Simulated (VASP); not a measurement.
# Ga2PN (P-4m2) in VASP: a series of runs, part 2 of 2

VASP 6.6.1.

### Step 4. Single point, r2SCAN

Contents of INCAR:

```
SYSTEM = Ga2PN
PREC = Accurate ; ENCUT = 520
EDIFF = 1E-6 ; ISMEAR = 0
SIGMA = 0.1 ; LREAL = .FALSE.
LASPH = .TRUE. ; NELM = 150
ALGO = Normal ; ISIF = 2
LWAVE = .FALSE. ; LCHARG = .FALSE.
METAGGA = R2SCAN ; LMIXTAU = .TRUE.
KPAR = 4
```

Contents of KPOINTS:

```
regular mesh
0
G
  10 10 8
  0 0 0
```

Contents of POSCAR:

```
Ga2PN                                   
1.0
    3.5663739015      0.0000000000      0.0000000000
    0.0000000000      3.5663739015      0.0000000000
    0.0000000000      0.0000000000      5.0224775384
  Ga              P               N             
     2     1     1
Direct
     1.0000000000000000    0.5000000000000000    0.7085332912341619
     0.5000000000000000    0.0000000000000000    0.2914667087658382
     0.0000000000000000    0.0000000000000000    0.0000000000000000
     0.5000000000000000    0.5000000000000000    0.5000000000000000
```

On the command line:

```console
$ cat potpaw_PBE.64/Ga_d/POTCAR potpaw_PBE.64/P/POTCAR potpaw_PBE.64/N/POTCAR > POTCAR
$ mpirun -np 4 vasp_std > vasp.out
```

It took 2.2 min on 4 MPI ranks of AMD EPYC 9R14 (Zen 4), shared host; peak memory 0.26 GiB.

Results (log left out):

```yaml
Free_energy: -42.3298 eV
Pressure: -3.6 GPa
Largest_force: 0.030 eV/Å
Band_gap_on_the_k_mesh: none (metal or under the smearing width)
```

Forces on the atoms (eV/Å):
```
Ga   0.000  0.000  0.030
Ga   0.000  0.000 -0.030
P    0.000  0.000  0.000
N    0.000  0.000  0.000
```

Stress tensor (GPa, compression positive):
```
-3.50  0.00  0.00
 0.00 -3.50  0.00
 0.00  0.00 -3.71
```

Levels at points of the mesh, in eV from the Fermi level:
```
           k point  band 14  band 15  band 16  band 17  band 18  band 19  band 20  band 21  band 22
(0.00, 0.00, 0.00)    -3.56    -3.56    -0.65    -0.23    -0.07    -0.07     3.27     3.88     6.03
(0.50, 0.00, 0.00)    -5.73    -4.00    -3.60    -2.74    -0.38     3.27     4.08     5.10     5.34
(0.50, 0.50, 0.00)    -7.09    -3.32    -3.16    -3.16    -2.86     1.68     2.25     3.18     3.18
(0.00, 0.00, 0.50)    -3.19    -3.17    -3.17    -0.88    -0.88     2.52     3.75     4.29     5.05
(0.50, 0.00, 0.50)    -6.94    -2.70    -1.62    -1.58    -0.23     0.89     4.26     5.99     6.07
(0.50, 0.50, 0.50)    -6.78    -4.21    -4.10    -4.10    -3.80     4.26     4.82     4.82     6.11
```

Caveat: the PAW data sets were made with another functional, which shifts forces and pressure a little.

### Step 5. Relaxation of cell and atoms, PBE

This run uses another cell than the first one, of 16.23 Å³/atom, 1.014 times its volume.

Contents of INCAR:

```
SYSTEM = Ga2PN
ALGO = Normal
EDIFF = 1E-6
EDIFFG = -0.01
ENCUT = 520
GGA = PE
IBRION = 2
ISIF = 3
ISMEAR = 0
KPAR = 4
LASPH = .True.
LCHARG = .False.
LREAL = .False.
LWAVE = .False.
NELM = 120
NSW = 90
PREC = Accurate
SIGMA = 0.1
```

Contents of KPOINTS:

```
k-points
0
Gamma
  12 12 12
  0 0 0
```

Contents of POSCAR:

```
Ga2PN
1.0
    1.7827301200      1.0292597100      5.8950000000
   -1.7827301200      1.0292597100      5.8950000000
    0.0000000000     -2.0585194300      5.8950000000
Ga P N
2 1 1
Direct
    0.3895957000      0.3895957000      0.3895957000
    0.8664970300      0.8664970300      0.8664970300
    0.0010743600      0.0010743600      0.0010743600
    0.5009329900      0.5009329900      0.5009329900
```

Potentials or basis: VASP PAW PBE potentials, release 64 (Ga_d, P, N).

On the command line:

```console
$ cat potpaw_PBE.64/Ga_d/POTCAR potpaw_PBE.64/P/POTCAR potpaw_PBE.64/N/POTCAR > POTCAR
$ mpirun -np 4 vasp_std > vasp.out
```

OUTCAR:

```text
SYSTEM = Ga2PN
   EDIFF = 1E-6
   EDIFFG = -0.01
   ENCUT = 520
   GGA = PE
   IBRION = 2
   ISIF = 3
   ISMEAR = 0
   LASPH = .True.
   LREAL = .False.
   NELM = 120
   NSW = 90
   PREC = Accurate

 ion  position               nearest neighbor table
   1  0.390  0.390  0.390-   4 1.97   3 2.28   3 2.28   3 2.28
   2  0.866  0.866  0.866-   4 2.14   4 2.14   4 2.14   3 2.38
   3  0.001  0.001  0.001-   1 2.28   1 2.28   1 2.28   2 2.38
   4  0.501  0.501  0.501-   1 1.97   2 2.14   2 2.14   2 2.14

  LATTYP: Found a trigonal (rhomboedric) cell.
 ALAT       =     6.2440793742
 COS(alpha) =     0.8369711862

  Lattice vectors:

 A1 = (   1.7827301200,   1.0292597100,   5.8950000000)
 A2 = (  -1.7827301200,   1.0292597100,   5.8950000000)
 A3 = (   0.0000000000,  -2.0585194300,   5.8950000000)

Analysis of symmetry for initial positions (statically):
=====================================================================
 Subroutine PRICEL returns:
 Original cell was already a primitive cell.

 Routine SETGRP: Setting up the symmetry group for a
 trigonal (rhombohedral) supercell.

 Subroutine GETGRP returns: Found  6 space group operations
 (whereof  6 operations were pure point group operations)
 out of a pool of 12 trial point group operations.

The static configuration has the point symmetry C_3v.

Analysis of symmetry for dynamics (positions and initial velocities):
=====================================================================
 Subroutine PRICEL returns:
 Original cell was already a primitive cell.

 Routine SETGRP: Setting up the symmetry group for a
 trigonal (rhombohedral) supercell.

 Subroutine GETGRP returns: Found  6 space group operations
 (whereof  6 operations were pure point group operations)
 out of a pool of 12 trial point group operations.

The dynamic configuration has the point symmetry C_3v.

[... 123 lines left out ...]
  volume/ion in A,a.u.               =      16.23       109.49
  Fermi-wavevector in a.u.,A,eV,Ry     =   1.345118  2.541905 24.617606  1.809343
  Thomas-Fermi vector in A             =   2.473057
   LORBIT       =      0    0 simple, 1 ext, 2 COOP (PROOUT), +10 PAW based schemes
   GGA     = PE    functional components
   LHFCALC =     F    Hartree Fock is set to
   AEXX    =    0.0000 exact exchange contribution
   IVDW    =     0    specifies the selected vdW correction
   LEPSILON=     F    determine dielectric tensor
   LRPA    =     F    only Hartree local field effects (RPA)
 conjugate gradient relaxation of ions
 non-spin polarized calculation
 Gauss-broadening in eV      SIGMA  =   0.10
  energy-cutoff  :      520.00
  volume of cell :       64.90
 maximum number of plane-waves:      1780
   NGX = 23   NGY = 23   NGZ = 23

--------------------------------------- Ionic step        1  -------------------------------------------

 number of electron      36.0000004 magnetization

 Free energy of the ion-electron system (eV)
  ---------------------------------------------------
  ext. energy  EPLUGINS =         0.00000000
  ---------------------------------------------------
  free energy    TOTEN  =       -20.24180486 eV

  energy without entropy =      -20.24005569  energy(sigma->0) =      -20.24093027

------------------------ aborting loop because EDIFF is reached ----------------------------------------

  FORCE on cell =-STRESS in cart. coord.  units (eV):
  Direction    XX          YY          ZZ          XY          YZ          ZX
  --------------------------------------------------------------------------------------
  -------------------------------------------------------------------------------------
  Total       -0.1417515     -0.1417515     -0.1271189      0.0000000      0.0000000      0.0000000
  in kB       -3.4993911     -3.4993911     -3.1381594      0.0000000      0.0000000      0.0000000
  external PRESSURE =      -3.3789805 kB  Pullay stress =       0.0000000 kB
[... 177 lines left out ...]
--------------------------------------- Ionic step        6  -------------------------------------------

 number of electron      36.0000002 magnetization

 Free energy of the ion-electron system (eV)
  ---------------------------------------------------
  ext. energy  EPLUGINS =         0.00000000
  ---------------------------------------------------
  free energy    TOTEN  =       -20.24248380 eV

  energy without entropy =      -20.24073002  energy(sigma->0) =      -20.24160691

 E-fermi :   5.5029     XC(G=0): -10.4537

 val. band max:        5.4918913000   @ k =   0.1667   0.1667   0.0833
 cond. band min:       5.5169326574   @ k =   0.3333   0.3333   0.3333
 fundamental gap:      0.0250413574
 Fermi energy:         5.5029120173

 k-point     1 :       0.0000    0.0000    0.0000
  band No.  band energies     occupation
      1     -10.5117      2.00000
      2      -9.7498      2.00000
      3      -9.7498      2.00000
      4      -9.6873      2.00000
      5      -9.6727      2.00000
      6      -9.6727      2.00000
[... 589 lines left out ...]
     21       9.7171      0.00000
     22      10.5280      0.00000

 [... further k-points ...]
[... 5 lines left out ...]
  --------------------------------------------------------------------------------------
  -------------------------------------------------------------------------------------
  Total       -0.0221463     -0.0221463     -0.0158447      0.0000000      0.0000000      0.0000000
  in kB       -0.5488238     -0.5488238     -0.3926598      0.0000000      0.0000000      0.0000000
  external PRESSURE =      -0.4967692 kB  Pullay stress =       0.0000000 kB
[... 19 lines left out ...]
  FREE ENERGIE OF THE ION-ELECTRON SYSTEM (eV)
  ---------------------------------------------------
  free  energy   TOTEN  =       -20.2424838025 eV

  energy  without entropy=      -20.2407300189  energy(sigma->0) =      -20.24160691

 reached required accuracy - stopping structural energy minimisation
```

OSZICAR:

```text
N       E                     dE             d eps       ncg     rms          rms(c)
DAV:   1     0.257684925987E+03    0.25768E+03   -0.18062E+04  8362   0.266E+03
DAV:   2     0.115323631924E+02   -0.24615E+03   -0.24007E+03  8960   0.508E+02
DAV:   3    -0.208882855221E+02   -0.32421E+02   -0.31901E+02  9954   0.145E+02
[... 41 lines left out ...]
DAV:   1    -0.202425954224E+02   -0.17957E-03   -0.10804E-02  8580   0.118E+00    0.781E-02
DAV:   2    -0.202425189683E+02    0.76454E-04   -0.72619E-04 11528   0.449E-01    0.365E-02
DAV:   3    -0.202424870051E+02    0.31963E-04   -0.90792E-05 14572   0.146E-01    0.105E-02
DAV:   4    -0.202424844362E+02    0.25689E-05   -0.17848E-05  9960   0.406E-02    0.620E-03
DAV:   5    -0.202424838025E+02    0.63373E-06   -0.10659E-06  6546   0.109E-02
   6 F= -.20242484E+02 E0= -.20241607E+02  d E =-.684499E-04
```

CONTCAR:

```text
Ga2PN
   1.00000000000000
     1.7805195339432582    1.0279834275587223    5.8870082566399820
    -1.7805195339432582    1.0279834275587223    5.8870082566399820
     0.0000000000000000   -2.0559668650914773    5.8870082566376132
  Ga              P               N
     2     1     1
Direct
     0.3894543117927841    0.3894543117927841    0.3894543117927841
     0.8666099903929833    0.8666099903929833    0.8666099903929831
     0.0008235740225849    0.0008235740225849    0.0008235740225850
     0.5012122037916461    0.5012122037916461    0.5012122037916460

  0.00000000E+00  0.00000000E+00  0.00000000E+00
  0.00000000E+00  0.00000000E+00  0.00000000E+00
  0.00000000E+00  0.00000000E+00  0.00000000E+00
  0.00000000E+00  0.00000000E+00  0.00000000E+00
```

Run time: 6 min. Hardware: 4 MPI ranks of AMD EPYC 9R14 (Zen 4), shared host; peak memory 0.51 GiB.

Results:

```yaml
Free_energy: -20.2425 eV
Relaxed_volume: 16.16 Å³/atom
Relaxed_cell: a = 6.236 Å, b = 6.236 Å, c = 6.236 Å, α = 33.18°, β = 33.18°, γ = 33.18°
Space_group_after_relaxing_to_0.05_Å: R3m (No. 160)
Energy_gained_by_relaxing: 0.2 meV/atom
Ionic_steps: 6
Pressure_after_relaxing: 0.0 GPa
Largest_force_after_relaxing: 0.006 eV/Å
Band_gap_on_the_k_mesh: none (metal or under the smearing width)
```

Forces in eV/Å, atoms in the order of the input:
```
Ga   0.000  0.000  0.001
Ga   0.000  0.000 -0.006
P    0.000  0.000  0.001
N    0.000  0.000  0.004
```

Step by step:
```
step  energy change (eV)  largest force (eV/Å)  pressure (GPa)  volume (Å³)
   1              0.0000                0.0833           -0.34        64.90
   2             -0.0006                0.0344            0.15        64.58
   3             -0.0006                0.0372            0.05        64.62
   4             -0.0006                0.0361            0.13        64.60
   5             -0.0006                0.0364            0.05        64.61
   6             -0.0007                0.0063           -0.05        64.65
```

Final structure:
```
CELL_PARAMETERS angstrom
1.78052 1.02798 5.88701
-1.78052 1.02798 5.88701
0.00000 -2.05597 5.88701
ATOMIC_POSITIONS crystal
Ga 0.38945 0.38945 0.38945
Ga 0.86661 0.86661 0.86661
P 0.00082 0.00082 0.00082
N 0.50121 0.50121 0.50121
```

### Step 6. Summary

| task | level | cell | k mesh | gap on the mesh (eV) | pressure (GPa) | relaxed volume (Å³/atom) | largest force (eV/Å) |
| --- | --- | --- | --- | --- | --- | --- | --- |
| relaxation of cell and atoms | PBE | relaxed | 10 × 10 × 8 | none | 0.0 | 15.97 | - |
| single point | r2SCAN | P-4m2, 15.97 Å³/atom | 10 × 10 × 8 | none | -3.6 | - | 0.03 |
| relaxation of cell and atoms | PBE | relaxed | 12 × 12 × 12 | none | 0.0 | 16.16 | 0.01 |

Alike in all rows: potentials or basis VASP PAW PBE potentials, release 64 (Ga_d, P, N); no spin polarisation; cutoff (eV) 520; smearing gaussian 0.1 eV.

Caveats: the PAW data sets were made with another functional, which shifts forces and pressure a little (some runs).

Total energies depend on the potentials used, so only differences within one code and one set of settings carry meaning.
